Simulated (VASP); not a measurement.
```
Sr
1.0
    0.00000     2.42734     2.42734
    2.42734     0.00000     2.42734
    2.42734     2.42734     0.00000
Sr
1
Direct
  0.00000   0.00000   0.00000
```

Method: PBE GGA, VASP's PBE PAW potentials (set 64) (plane waves; VASP). Numerical set-up: 500 eV cut-off, 13×13×13 Γ-centred mesh, first-order Methfessel-Paxton smearing of 0.10 eV, potentials Sr_sv.

Energy and stress use the plane-wave basis of the starting cell.

### Question
The ions, cell shape and volume at an external pressure of 30.0 GPa are relaxed. What does this cell relax into?

### Answer

```
Sr
1.0
    0.00000     2.30776     2.30776
    2.30776     0.00000     2.30776
    2.30776     2.30776     0.00000
Sr
1
Direct
  0.00000   0.00000   0.00000
```
Space group Fm-3m (225), at a tolerance of 0.03 Å.

### Question
How do energy and volume change from the first to the last step?

### Answer
The energy (σ→0) changes by +616.5 meV/atom and the volume by -14.1 %, in 3 ionic steps.

This is Sr held in the fcc structure, which is hypothetical at this pressure: real Sr leaves fcc for other phases at much lower pressure. This run relaxes it under an external pressure of 30 GPa. Symmetry was kept, so distortions that lower it aren't found.
